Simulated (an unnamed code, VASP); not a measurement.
# B2O3 (glassy B2O3) in two plane-wave programs, part 2 of 2

One calculation is typed for both programs; each brings its own data sets. How far apart do they land? Of the first pair: The structure shown is the start of the unnamed-code relaxation below; VASP solves that cell, so the two are compared at the walk's first step.

VASP 6.6.1 and the unnamed code.

So far. Step 3 (VASP: single point, r2SCAN, start cell, pair 1): The run ends at a pressure of -1.48 GPa, with forces up to 0.39 eV/Å.

### Step 4. Comparison

Known differences besides the potentials themselves: VASP keeps PBE cores, the unnamed code makes them for the functional; fixed occupations in the unnamed code, narrow Gaussian smearing in VASP; the cutoff is 500 eV in the unnamed code and 580 eV in VASP (PREC = Accurate, projectors in real space). Total energies have different zeros and are not compared.

Forces on 10 of the 130 atoms, those with the largest forces and the largest differences (eV/Å; atoms numbered as in POSCAR):

| atom | unnamed code x, y, z | VASP x, y, z |
| --- | --- | --- |
| B5 | 0.141, 0.006, -0.107 | 0.050, 0.038, -0.137 |
| B13 | -0.167, 0.057, -0.104 | -0.152, -0.044, -0.128 |
| B27 | 0.019, 0.002, 0.047 | -0.016, 0.084, 0.088 |
| O57 | 0.205, 0.287, 0.067 | 0.201, 0.253, 0.059 |
| O69 | 0.377, 0.142, 0.049 | 0.358, 0.140, 0.041 |
| O89 | 0.397, -0.069, -0.020 | 0.387, -0.051, -0.027 |
| O95 | 0.375, -0.089, 0.025 | 0.363, -0.093, 0.041 |
| O96 | -0.305, 0.067, 0.148 | -0.304, 0.078, 0.129 |
| O111 | 0.337, -0.079, -0.072 | 0.334, -0.072, -0.070 |
| O129 | -0.308, -0.210, 0.087 | -0.283, -0.187, 0.122 |

The forces differ by 25 meV/Å r.m.s., which is 22.4 % of the r.m.s. force of 0.112 eV/Å (both taken over all components).

### Step 5. The unnamed code: relaxation, r2SCAN

This run makes the geometry at which the two programs are then compared.

The structure compared here is the end of the unnamed-code relaxation.

This is the run of step 2 again, met here at its other cell.

### Step 6. VASP: single point, r2SCAN, relaxed atoms in a fixed cell, pair 2

The same cell, functional and mesh now go to VASP, with its own data sets.

Contents of INCAR:

```
SYSTEM = B2O3
PREC = Accurate
ENCUT = 660
EDIFF = 1E-06
NELM = 120
ISMEAR = 0
SIGMA = 0.01
LREAL = Auto
ALGO = Normal
METAGGA = R2SCAN
LASPH = .TRUE.
NBANDS = 403
LORBIT = 11
LWAVE = .FALSE.
LCHARG = .FALSE.
ISIF = 2
GGA_COMPAT = .FALSE.
EFERMI = MIDGAP
LMIXTAU = .TRUE.
```

Contents of POSCAR:

```
B2O3
1.0
   12.2112200000      0.2916800000     -0.1153100000
    0.2946000000     10.7093100000     -0.0973900000
   -0.1164600000     -0.0973900000     10.9688300000
B O
52 78
Direct
    0.5125800000      0.6940500000      0.9871600000
    0.4113500000      0.2575700000      0.6206900000
    0.2798100000      0.5232000000      0.5455700000
    0.7702400000      0.2357900000      0.8766900000
    0.1326600000      0.2178600000      0.2363700000
    0.8686700000      0.7232400000      0.9458700000
    0.8830100000      0.6735600000      0.4121700000
    0.7335500000      0.3055200000      0.3572300000
    0.5209000000      0.9472200000      0.8494600000
    0.2960300000      0.7415500000      0.6063800000
    0.8483800000      0.4491400000      0.8361400000
    0.3978900000      0.3867400000      0.2454200000
    0.0315800000      0.4408800000      0.2162600000
    0.6939300000      0.4308400000      0.1550100000
    0.8204400000      0.0765600000      0.3540900000
    0.5783200000      0.0679300000      0.2363600000
    0.0298700000      0.3470700000      0.9056400000
    0.3918400000      0.0574400000      0.9879000000
    0.0797100000      0.9590900000      0.7611600000
    0.1954600000      0.8391400000      0.3137700000
    0.0182100000      0.1094400000      0.9430100000
    0.8940100000      0.9109900000      0.2135000000
    0.5710200000      0.8354700000      0.1621000000
    0.2102100000      0.3263400000      0.6235000000
    0.4960100000      0.1131300000      0.4474400000
    0.6937400000      0.1017200000      0.0479300000
    0.1437400000      0.0509900000      0.3924800000
    0.0527800000      0.9460800000      0.0884700000
    0.3872800000      0.7631200000      0.3428800000
    0.2593900000      0.6655800000      0.9738400000
[... 94 atom lines left out ...]
    0.1108900000      0.2780100000      0.6462300000
    0.8072300000      0.5617200000      0.7891200000
    0.9786000000      0.8739400000      0.1399200000
    0.9911800000      0.2322700000      0.9237500000
    0.1711600000      0.0056600000      0.7150100000
    0.7836300000      0.8783800000      0.6177800000
```

Contents of KPOINTS:

```
Automatic mesh
0
Gamma
1 1 1
0 0 0
```

Potentials, in the order of the species: B and O (PBE family, release 64).

Command:

```bash
$ export OMP_NUM_THREADS=3
$ mpirun -np 1 vasp_gam
```

Numbers of over 12 decimals in the logs are rounded to 6 here.

Output:

```text
[banner, memory and clock lines left out]
running    1 mpi-ranks, on    1 nodes
[...]
Offloading initialized ...    1 GPUs detected
[...]
[... a notice as in an earlier step ...]

 LDA part: xc-table for (None), standard interpolation
 POSCAR, INCAR and KPOINTS ok, starting setup
[...]
entering main loop
       N       E                     dE             d eps       ncg     rms          rms(c)
DAV:   1     0.637267186769E+04    0.63727E+04   -0.44005E+05   814   0.189E+03
DAV:   2    -0.896543377162E+03   -0.72692E+04   -0.70045E+04   993   0.438E+02
DAV:   3    -0.145562394719E+04   -0.55908E+03   -0.55383E+03   932   0.126E+02
DAV:   4    -0.146608585553E+04   -0.10462E+02   -0.10420E+02   932   0.184E+01
[...]
DAV:  16    -0.117113767033E+04   -0.44922E-05   -0.34882E-05   940   0.154E-02    0.905E-03
DAV:  17    -0.117113767115E+04   -0.81865E-06   -0.10183E-05   876   0.831E-03    0.519E-03
DAV:  18    -0.117113767041E+04    0.74014E-06   -0.19798E-06   628   0.559E-03
   1 F= -.11711377E+04 E0= -.11711377E+04  d E =0.000000E+00
```

From OUTCAR (step 6):

```text
  FREE ENERGIE OF THE ION-ELECTRON SYSTEM (eV)
  ---------------------------------------------------
  free  energy   TOTEN  =     -1171.1376704129 eV

  energy  without entropy=    -1171.1376704129  energy(sigma->0) =    -1171.13767041
```

The run ends at a pressure of -0.16 GPa, with forces up to 0.12 eV/Å.

### Step 7. Comparison

What differs besides the data sets and the points named for the pairs above, as far as they apply: the cutoff is 500 eV in the unnamed code and 660 eV in VASP (PREC = Accurate, projectors in real space). Total energies have different zeros and are not compared.

The two programs side by side:

| quantity | unnamed code | VASP | difference |
| --- | --- | --- | --- |
| pressure (GPa) | -0.21 | -0.16 | -0.05 |
| gap on the k mesh (eV) | 6.506 | 6.506 | 0.000 |

Forces on 7 of the 130 atoms, those with the largest forces and the largest differences (eV/Å; atoms numbered as in POSCAR):

| atom | unnamed code x, y, z | VASP x, y, z |
| --- | --- | --- |
| B5 | -0.003, -0.005, 0.003 | -0.086, 0.028, -0.021 |
| B13 | -0.009, -0.033, -0.005 | -0.003, -0.121, -0.027 |
| B15 | 0.006, 0.000, 0.000 | 0.023, 0.084, -0.047 |
| B24 | -0.005, -0.001, -0.003 | -0.031, -0.081, 0.023 |
| B27 | -0.002, 0.001, 0.000 | -0.040, 0.072, 0.044 |
| B31 | 0.031, 0.009, -0.024 | 0.093, 0.021, -0.040 |
| B44 | 0.000, -0.004, -0.003 | -0.029, -0.087, -0.043 |

The forces differ by 25 meV/Å r.m.s., which is 92.4 % of the r.m.s. force of 0.027 eV/Å (both taken over all components). A gap on the mesh is an upper bound, since the band edges may lie between its points.

### Step 8. Outcome

```yaml
r_m_s_force_difference_single_point_r2scan_start_cell_pair_1: 25 meV/Å
r_m_s_force_difference_single_point_r2scan_relaxed_atoms_in_a_fixed_cell_pair_2: 25 meV/Å
```

The r.m.s. force difference is 25 meV/Å (single point, r2SCAN, start cell, pair 1), beyond the 12 meV/Å picked in this series as the mark of a large difference. What causes the difference of the single point, r2SCAN, start cell, pair 1 pair stays open here. What causes the difference of the single point, r2SCAN, relaxed atoms in a fixed cell, pair 2 pair stays open here. Such differences can come from data sets, numerical settings and the points named under the comparisons, not from the functional's error against experiment.

[Lines on the potential files, build, host, timing and source positions are cut from VASP's logs without a mark.]

[Logs are printed without paths, hosts, clocks, repeated set-up lines and the standing remarks that a program may print on its own settings, such as how far it seeks lower states.]

[Hosts, paths, dates, database ids (printed as entryN), source tags and the programs' standing remarks are cut or masked in the printed files.]

[VASP runs that did not converge can be left out without a line of their own.]
